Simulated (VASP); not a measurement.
OSZICAR of a VASP run on Dy (hcp):

**OSZICAR**
```
       N       E                     dE             d eps       ncg     rms          rms(c)
DAV:   1     0.584521182557E+02    0.58452E+02   -0.85225E+03  1464   0.123E+03
DAV:   2    -0.473076698829E+01   -0.63183E+02   -0.61591E+02  1471   0.333E+02
DAV:   3    -0.805356730177E+01   -0.33228E+01   -0.30943E+01  2040   0.435E+01
DAV:   4    -0.814931584001E+01   -0.95749E-01   -0.94558E-01  1881   0.809E+00
DAV:   5    -0.815191902105E+01   -0.26032E-02   -0.26008E-02  2059   0.971E-01    0.286E+01
DAV:   6    -0.817549857058E+01   -0.23580E-01   -0.19936E-02  2188   0.143E+00    0.170E+01
DAV:   7    -0.819598404694E+01   -0.20485E-01   -0.38108E-02  2083   0.203E+00    0.358E-01
DAV:   8    -0.819574565988E+01    0.23839E-03   -0.20377E-03  1841   0.393E-01    0.835E-02
DAV:   9    -0.819575276179E+01   -0.71019E-05   -0.14928E-04  1709   0.114E-01    0.227E-02
DAV:  10    -0.819574650891E+01    0.62529E-05   -0.19210E-05  1899   0.377E-02    0.205E-02
DAV:  11    -0.819574686869E+01   -0.35978E-06   -0.10728E-06  1721   0.100E-02    0.248E-03
DAV:  12    -0.819574702937E+01   -0.16068E-06   -0.15165E-07  1019   0.383E-03    0.258E-03
DAV:  13    -0.819574697454E+01    0.54833E-07   -0.29109E-08   898   0.229E-03
   1 F= -.23617086E+01 E0= -.23615262E+01  d E =-.236171E+01
```

**Question.** Which electronic solver shows in the log?

**Answer.** It is blocked Davidson (ALGO = Normal, or the opening steps of other solvers). The INCAR had ALGO = Normal.

**Question.** Can the final energy be trusted as converged?

**Answer.** Self-consistency was reached. It stopped with EDIFF = 1E-7, NELM = 100, NSW = 40 and EDIFFG = -0.01 after 1 ionic step (PBE GGA, plane waves, VASP's PBE PAW potentials (set 64)). The 4f electrons are frozen in the core of the lanthanide potential, so the 4f levels and their magnetism are missing.

The system is the metal Dy, held in the hcp structure, though real Dy takes other close-packed stackings at such pressures. It was relaxed first under an external pressure of 20 GPa, which also acts in this run. So F on the last line is the enthalpy, with the PV term, and lies far above the energy of the electronic steps.
